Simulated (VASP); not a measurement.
Calculation: PBE GGA, VASP's PBE PAW potentials (set 64) (plane waves; VASP 6.6.1).

The input files of a VASP run:

### INCAR
```
IBRION  =  2   ! conjugate gradients
NELM  =  100   ! most electronic steps
EDIFF  =  1E-6   ! SCF stop (eV)
GGA  =  PE
LWAVE  =  F
SYSTEM  =  Li2S
SIGMA  =  0.05   ! width (eV)
NSW  =  40   ! most ionic steps
ENCUT  =  620
LASPH  =  T
ALGO  =  Normal
LCHARG  =  F
PSTRESS  =  50   ! kbar
ISIF  =  3   ! ions, shape and volume
EDIFFG  =  -0.02   ! ionic stop
PREC  =  Accurate
ISMEAR  =  0   ! Gaussian
LREAL  =  F
```

File KPOINTS:
```
Automatic mesh
0
gamma
 7 7 7
0 0 0
```

### POSCAR
```
Li2S
1.0
  0.0000000000   2.7571117584   2.7571117584
  2.7571117584   0.0000000000   2.7571117584
  2.7571117584   2.7571117584   0.0000000000
Li S
2 1
Cartesian
  1.3785558792   1.3785558792   1.3785558792
  4.1356676376   4.1356676376   4.1356676376
  0.0000000000   0.0000000000   0.0000000000
```

POTCAR, in this order: Li_sv S (PBE.64 set). Program: vasp_std.

The run wrote:

OSZICAR:
```
       N       E                     dE             d eps       ncg     rms          rms(c)
DAV:   1     0.450934874600E+02    0.45093E+02   -0.61847E+03   400   0.134E+03
DAV:   2    -0.527274732644E+01   -0.50366E+02   -0.48071E+02   492   0.217E+02
DAV:   3    -0.118350452113E+02   -0.65623E+01   -0.65327E+01   678   0.625E+01
DAV:   4    -0.122198865816E+02   -0.38484E+00   -0.38455E+00   632   0.158E+01
DAV:   5    -0.122251434463E+02   -0.52569E-02   -0.52563E-02   582   0.190E+00    0.411E+00
DAV:   6    -0.119366435054E+02    0.28850E+00   -0.61688E-01   428   0.364E+00    0.317E+00
DAV:   7    -0.119198767039E+02    0.16767E-01   -0.20491E-01   576   0.227E+00    0.190E+00
DAV:   8    -0.119295667558E+02   -0.96901E-02   -0.30793E-02   518   0.125E+00    0.567E-01
DAV:   9    -0.119289074723E+02    0.65928E-03   -0.22357E-03   524   0.268E-01    0.175E-01
DAV:  10    -0.119293947876E+02   -0.48732E-03   -0.96790E-04   434   0.206E-01    0.968E-02
DAV:  11    -0.119293871971E+02    0.75905E-05   -0.55540E-05   592   0.558E-02    0.197E-02
DAV:  12    -0.119293915025E+02   -0.43054E-05   -0.81105E-06   450   0.211E-02    0.826E-03
DAV:  13    -0.119293912492E+02    0.25331E-06   -0.17633E-07   408   0.520E-03
   1 F= -.10621256E+02 E0= -.10621256E+02  d E =-.106213E+02
```

OUTCAR:
```
------------------------ aborting loop because EDIFF is reached ----------------------------------------
  FORCE on cell =-STRESS in cart. coord.  units (eV):
  Direction    XX          YY          ZZ          XY          YZ          ZX
  --------------------------------------------------------------------------------------
  Total        1.2891099      1.2891099      1.2891099      0.0000000     -0.0000000     -0.0000000
  in kB       49.2728190     49.2728190     49.2728190      0.0000000     -0.0000000     -0.0000000
  external PRESSURE =      -0.7271810 kB  Pullay stress =      50.0000000 kB
  volume of cell :       41.92
      direct lattice vectors                 reciprocal lattice vectors
     0.000000000  2.757111758  2.757111758    -0.181349196  0.181349196  0.181349196
     2.757111758  0.000000000  2.757111758     0.181349196 -0.181349196  0.181349196
     2.757111758  2.757111758  0.000000000     0.181349196  0.181349196 -0.181349196
 POSITION                                       TOTAL-FORCE (eV/Angst)
 -----------------------------------------------------------------------------------
      1.37856      1.37856      1.37856        -0.000000      0.000000     -0.000000
      4.13567      4.13567      4.13567         0.000000     -0.000000      0.000000
      0.00000      0.00000      0.00000         0.000000     -0.000000      0.000000
 -----------------------------------------------------------------------------------
    total drift:                                0.000000     -0.000000      0.000000
  FREE ENERGIE OF THE ION-ELECTRON SYSTEM (eV)
  ---------------------------------------------------
  free  energy   TOTEN  =       -11.9293912492 eV

  energy  without entropy=      -11.9293912492  energy(sigma->0) =      -11.92939125
  enthalpy is  TOTEN    =       -10.6212563600 eV   P V=        1.3081348891

 reached required accuracy - stopping structural energy minimisation
```
(Selected blocks of OUTCAR.)

The compound is Li2S in the antifluorite structure. It was relaxed first under an external pressure of 5 GPa.
